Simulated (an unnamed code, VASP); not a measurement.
# Ga2AsP in two plane-wave programs, part 2 of 2

One calculation is typed for both programs; each brings its own data sets. How far apart do they land? The cell is generated by rule, not measured, and may not be a known phase. The cell is taken from a series of runs on this material, whose earlier steps may have relaxed, scaled, displaced or heated it; both programs get it as it stands.

VASP 6.6.1 and the unnamed code.

So far: The starting structure; VASP: relaxation of cell and atoms, LDA.

The structure was built from a prototype and need not be the compound's stable phase.

## (3) the unnamed code: relaxation of cell and atoms, LDA

Level of this step: the unnamed code beside VASP: Kohn-Sham DFT, plane waves, LDA (unnamed code).

The unnamed code runs on its PAW soft_1 files.

The same cell, functional (in two slightly different forms) and mesh now go to the unnamed code, which takes its cutoff from its data sets.

input.yaml reads:

```yaml
crystal:
  lattice:
    - [3.8867796253, 0.0, 0.0]
    - [0.0, 3.8867796253, 0.0]
    - [0.0, 0.0, 32.9718513638]
  atoms:
    - { symbol: Ga, position: [0.0, 0.0, -0.0090682724] }
    - { symbol: As, position: [0.5, 0.0, 0.0341230491] }
    - { symbol: Ga, position: [0.5, 0.5, 0.0772398877] }
    - { symbol: As, position: [0.0, 0.5, 0.1204287597] }
    - { symbol: Ga, position: [0.0, 0.0, 0.1636175286] }
    - { symbol: As, position: [0.5, 0.0, 0.2068077932] }
    - { symbol: Ga, position: [0.5, 0.5, 0.25] }
    - { symbol: As, position: [0.0, 0.5, 0.2931922068] }
    - { symbol: Ga, position: [0.0, 0.0, 0.3363824714] }
    - { symbol: As, position: [0.5, 0.0, 0.3795712403] }
    - { symbol: Ga, position: [0.5, 0.5, 0.4227601123] }
    - { symbol: As, position: [0.0, 0.5, 0.4658769509] }
    - { symbol: Ga, position: [0.0, 0.0, 0.5090682724] }
    - { symbol: P, position: [0.5, 0.0, 0.5492119737] }
    - { symbol: Ga, position: [0.5, 0.5, 0.5894212642] }
    - { symbol: P, position: [0.0, 0.5, 0.6295632944] }
    - { symbol: Ga, position: [0.0, 0.0, 0.6697091869] }
    - { symbol: P, position: [0.5, 0.0, 0.7098558569] }
    - { symbol: Ga, position: [0.5, 0.5, 0.75] }
    - { symbol: P, position: [0.0, 0.5, 0.7901441431] }
    - { symbol: Ga, position: [0.0, 0.0, 0.8302908131] }
    - { symbol: P, position: [0.5, 0.0, 0.8704367056] }
    - { symbol: Ga, position: [0.5, 0.5, 0.9105787358] }
    - { symbol: P, position: [0.0, 0.5, 0.9507880263] }
kpoints:
  mp_grid: { grid: [8, 8, 1] }
hamiltonian:
  xc: lda
  pseudopotentials: { kind: paw, paw: { folder: soft_1 }, xc_functional: pbe }
scf:
  occupations: { method: fixed }
output:
  forces: true
  stress: true
  eigenvalues: true
relax:
  adjacent_minimum: "off"
  f_tol: 0.001
  max_steps: 60
  cell: { stress_tol: 0.01 }
```

Launch:

```console
$ dft run input.yaml --threads 8 --pin off --max-ram 20480MiB --backend cpu --events-out ev --progress --plain --runs-dir out
```

Numbers of over 12 decimals in the logs are rounded to 6 here.

The program printed:

```text
Engine: dft, aarch64-unknown-linux-gnu
Pseudopotentials: kind: paw
Pseudopotential: Ga, paw, valence charge 13, recommended cutoff 420 eV (normal), soft_1/Ga.paw
Pseudopotential: As, paw, valence charge 15, recommended cutoff 420 eV (normal), soft_1/As.paw
Pseudopotential: P, paw, valence charge 5, recommended cutoff 420 eV (normal), soft_1/P.paw
Functional definition: SPW92
  exchange = slater_x
  correlation = pw_c
Crystal: 24 atoms, lattice volume = 498.108 Å³
Basis set: ecut = 420 eV, 9839 PW (Γ)
Bands: 166, of which v1, the nominal top of the filled ones, is band 138 counted from 1 (137 counted from 0)
Symmetry: 8 space group operations
Space group: P-4m2 (ITA 115), of the structure as read, at distance tolerance 7.9e-5 Å
k-points: 15 of 64
Non-local potential: Ga, projectors of the file, l = 0: 2, l = 1: 2, l = 2: 3, l = 3: 1
Non-local potential: As, projectors of the file, l = 0: 2, l = 1: 2, l = 2: 3, l = 3: 1
Non-local potential: P, projectors of the file, l = 0: 2, l = 1: 2, l = 2: 1
PAW form: soft (Blöchl's): semilocal exchange-correlation on the pseudo side does not see the compensation charge
PAW frozen core: Ga, regenerated for the run's functional, and the local potential with it (the file was generated under x = pbe(κ = 0.804, μ = 0.219515), c = pbe(β = 0.066725))
PAW frozen core: As, regenerated for the run's functional, and the local potential with it (the file was generated under x = pbe(κ = 0.804, μ = 0.219515), c = pbe(β = 0.066725))
PAW frozen core: P, regenerated for the run's functional, and the local potential with it (the file was generated under x = pbe(κ = 0.804, μ = 0.219515), c = pbe(β = 0.066725))
PAW one-centre angular grid: Ga, 590 points (default); XC on 64 Gauss nodes
PAW one-centre angular grid: As, 590 points (default); XC on 64 Gauss nodes
PAW one-centre angular grid: P, 110 points (default); XC on 64 Gauss nodes
Initial density: superposition of atomic densities (chi_scale 0.1, normalization cell, long waves of neutral atoms (reshape's long-wave potential 3.03 eV rms, cloud 2.41 Å wide))
Initial wavefunctions: pseudopotential atomic-orbital guess
Functional: x = slater, c = lda
SCF iter   1: F=—  HF=-77492.402700 eV  |F-HF|=—  |Δ(HF+E_count)|=         —  Δρ=4.41e-2  dr2=6.97e0  ethr=3.10e-3  ⟨swp⟩=5.4  Hψ=8592  notcnv=0  defer=343
preconditioner: auto → Resta (q_TF=auto, 2.473 Å⁻¹)  ε∞=3.9  [insulator: Δε(μ)=1.024 eV  Ē_g=14.381 eV  n_scr=136 (ndim 8)  ℏωp=24.5 eV  f_vac=0.000  ε∞_Penn≈3.9]
SCF iter   2: F=—  HF=-77490.985202 eV  |F-HF|=—  |Δ(HF+E_count)|=    1.42e0  Δρ=2.48e-2  dr2=2.28e0  ethr=2.53e-3  ⟨swp⟩=2.0  Hψ=2971  notcnv=0  defer=347
SCF iter   3: F=—  HF=-77490.343346 eV  |F-HF|=—  |Δ(HF+E_count)|=   6.42e-1  Δρ=3.52e-3  dr2=1.29e-1  ethr=8.26e-4  ⟨swp⟩=3.2  Hψ=3044  notcnv=0  defer=382
SCF iter   4: F=—  HF=-77490.306255 eV  |F-HF|=—  |Δ(HF+E_count)|=   3.71e-2  Δρ=1.59e-3  dr2=3.71e-2  ethr=4.69e-5  ⟨swp⟩=3.5  Hψ=4504  notcnv=0  defer=389
SCF iter   5: F=—  HF=-77490.302709 eV  |F-HF|=—  |Δ(HF+E_count)|=   3.55e-3  Δρ=7.60e-4  dr2=4.89e-3  ethr=1.34e-5  ⟨swp⟩=4.1  Hψ=3970  notcnv=0  defer=390
SCF iter   6: F=—  HF=-77490.303904 eV  |F-HF|=—  |Δ(HF+E_count)|=   1.19e-3  Δρ=5.02e-4  dr2=5.17e-3  ethr=1.77e-6  ⟨swp⟩=3.7  Hψ=4013  notcnv=0  defer=390
SCF iter   7: F=—  HF=-77490.303172 eV  |F-HF|=—  |Δ(HF+E_count)|=   7.31e-4  Δρ=7.69e-5  dr2=5.55e-5  ethr=1.77e-6  ⟨swp⟩=3.1  Hψ=3849  notcnv=0  defer=389
SCF iter   8: F=—  HF=-77490.302938 eV  |F-HF|=—  |Δ(HF+E_count)|=   2.34e-4  Δρ=3.51e-5  dr2=3.90e-6  ethr=2.01e-8  ⟨swp⟩=2.2  Hψ=4586  notcnv=0  defer=388
SCF iter   9: F=—  HF=-77490.302945 eV  |F-HF|=—  |Δ(HF+E_count)|=   6.72e-6  Δρ=1.31e-5  dr2=8.14e-7  ethr=1.41e-9  ⟨swp⟩=2.2  Hψ=4156  notcnv=0  defer=388
SCF iter  10: F=—  HF=-77490.302946 eV  |F-HF|=—  |Δ(HF+E_count)|=   5.96e-7  Δρ=4.39e-6  dr2=6.72e-7  ethr=2.95e-10  ⟨swp⟩=2.1  Hψ=4239  notcnv=0  defer=388
SCF iter  11: F=-77490.302946 eV  HF=-77490.302946 eV  |F-HF|=9.05e-9  |Δ(HF+E_count)|=   1.15e-7  Δρ=1.73e-6  dr2=2.22e-8  ethr=3.62e-11  ⟨swp⟩=13.7  Hψ=17020  notcnv=0
SCF 1 converged in 11 iterations: F = -77490.302946 eV  dr2 = 2.22e-8
  greatest PAW one-centre occupation: 0.999 electrons in one spin orbital (limit 2), on the As atom at site 5 (counted from 0), in its partial waves of l = 2
relax step   1: F+E_penalty+E_count = -77490.30294568 eV  Δ(F+E_penalty+E_count) = +0.000e0 eV  max|allowed force component| = 2.306e-4 eV/Å  Δτ_max = 0.0000 Å  P = -0.001 GPa  Ω = 498.108 Å³  (11 SCF iters, dr2 threshold 1.00e-7 eV, accepted)
Initial density: handed on by an earlier stage of this run
Initial wavefunctions: pseudopotential atomic-orbital guess (no wavefunctions were taken with the density)
iter 1 solved again at ethr=4.63e-7 eV; its pass at ethr=3.10e-3 eV (dr2=1.28e-3 eV) is discarded
[...]
atom  17  Ga    -0.00000000     0.00000000     0.00000204
  atom  18  P     -0.00000000     0.00000000     0.00003614
  atom  19  Ga    -0.00000000     0.00000000     0.00000000
  atom  20  P     -0.00000000    -0.00000000    -0.00003614
  atom  21  Ga    -0.00000000     0.00000000    -0.00000204
  atom  22  P     -0.00000000    -0.00000000    -0.00007569
  atom  23  Ga    -0.00000000    -0.00000000     0.00002765
  atom  24  P     -0.00000000    -0.00000000    -0.00022606
  max |Σ_I F_I| component: 1.45e-15 eV/Å
--- Stress (GPa, compression-positive) ---
       -0.001885       0.000000       0.000000
        0.000000      -0.001885       0.000000
        0.000000       0.000000      -0.000648
  P = ⅓ Tr σ = -0.0015 GPa (-0.015 kbar)
--- Band table (eV; the first three rows and the last of 15) ---
  k-point 0: bands = [... 134 lower, 7.3684, 7.6378, 7.7690, 7.7690, 8.7403, 8.7597, 8.7818, 8.9683, ... 24 higher]
  k-point 1: bands = [... 134 lower, 7.3541, 7.3893, 7.3937, 7.7208, 9.0058, 9.1804, 9.4076, 9.5544, ... 24 higher]
  k-point 2: bands = [... 134 lower, 6.8207, 7.0300, 7.2733, 7.5484, 9.3567, 9.4316, 9.4567, 9.5855, ... 24 higher]
  k-point 14: bands = [... 134 lower, 4.8541, 4.8568, 4.8649, 4.8649, 9.0127, 9.0127, 9.2524, 9.2527, ... 24 higher]
--- Relaxed structure (1 steps of the walk, 1 accepted, 1 SCFs on fresh bases) ---
  F+E_penalty+E_count = -77490.30294569 eV   max|allowed force component| = 2.261e-4 eV/Å   (the final SCF, on the basis selected at the relaxed cell)
  cell:  # Å, volume = 498.1076 Å³
    - [3.8867796253, 0.0, 0.0]
    - [0.0, 3.8867796253, 0.0]
    - [0.0, 0.0, 32.9718513638]
  atoms:
    - { symbol: Ga, position: [0.0, 0.0, -0.00906827] }
    - { symbol: As, position: [0.5, 0.0, 0.034123] }
    - { symbol: Ga, position: [0.5, 0.5, 0.077240] }
    - { symbol: As, position: [0.0, 0.5, 0.120429] }
    - { symbol: Ga, position: [0.0, 0.0, 0.163618] }
    - { symbol: As, position: [0.5, 0.0, 0.206808] }
    - { symbol: Ga, position: [0.5, 0.5, 0.250000] }
    - { symbol: As, position: [0.0, 0.5, 0.293192] }
    - { symbol: Ga, position: [0.0, 0.0, 0.3363824714] }
    - { symbol: As, position: [0.5, 0.0, 0.379571] }
    - { symbol: Ga, position: [0.5, 0.5, 0.422760] }
    - { symbol: As, position: [0.0, 0.5, 0.465877] }
    - { symbol: Ga, position: [0.0, 0.0, 0.5090682724] }
    - { symbol: P, position: [0.5, 0.0, 0.5492119737] }
    - { symbol: Ga, position: [0.5, 0.5, 0.589421] }
    - { symbol: P, position: [0.0, 0.5, 0.6295632944] }
    - { symbol: Ga, position: [0.0, 0.0, 0.6697091869] }
    - { symbol: P, position: [0.5, 0.0, 0.709856] }
    - { symbol: Ga, position: [0.5, 0.5, 0.750000] }
    - { symbol: P, position: [0.0, 0.5, 0.790144] }
    - { symbol: Ga, position: [0.0, 0.0, 0.830291] }
    - { symbol: P, position: [0.5, 0.0, 0.870437] }
    - { symbol: Ga, position: [0.5, 0.5, 0.910579] }
    - { symbol: P, position: [0.0, 0.5, 0.950788] }
```

Wall time 56 s (8 threads of Arm Neoverse V2, shared host); peak memory 3.4 GiB.

In the SCF lines HF is the Harris–Foulkes energy and dr2 the Hartree energy of the density residual, in eV; the loop may stop once dr2 is under the threshold and the program's other checks hold. Hψ counts applications of the Hamiltonian.

## (4) Comparison

Known differences besides the potentials themselves: fixed occupations in the unnamed code, narrow Gaussian smearing in VASP; the data sets hold 276 valence electrons in the unnamed code (on its PAW soft_1 files) and 216 in VASP; the cutoff is 420 eV in the unnamed code and 500 eV in VASP; VASP's log shows a relativistic correction to its local exchange, the unnamed code's none. Total energies have different zeros and are not compared.

Compared:

```csv
quantity,unnamed code,VASP,difference
volume (Å³),498.11,499.14,-0.21 %
"edge a after relaxation, in the typed setting (Å)",3.887,3.889,-0.06 %
"edge c after relaxation, in the typed setting (Å)",32.972,32.998,-0.08 %
```

## (5) Outcome

- difference in volume (relaxation of cell and atoms, LDA): -0.21 %

What this shows: The difference in volume is -0.21 % (relaxation of cell and atoms, LDA), within the 1.2 % picked in this series as the mark of a large difference, as far as the stopping tolerances let one tell. The data sets hold unlike numbers of valence electrons (276 in the unnamed code and 216 in VASP), so part of the differences may come from the potentials. VASP runs on this material, other cells and data sets included, that failed, so that no pair exists: relaxation of cell and atoms, LDA (timeout). Such differences can come from data sets, numerical settings and the points named under the comparisons, not from the functional's error against experiment.

[Lines on the potential files, build, host, timing and source positions are cut from VASP's logs without a mark.]

[Logs are printed without paths, hosts, clocks, repeated set-up lines and the standing remarks that a program may print on its own settings, such as how far it seeks lower states.]

[Hosts, paths, dates, database ids (printed as entryN), source tags and the programs' standing remarks are cut or masked in the printed files.]

[VASP runs that did not converge can be left out without a line of their own.]
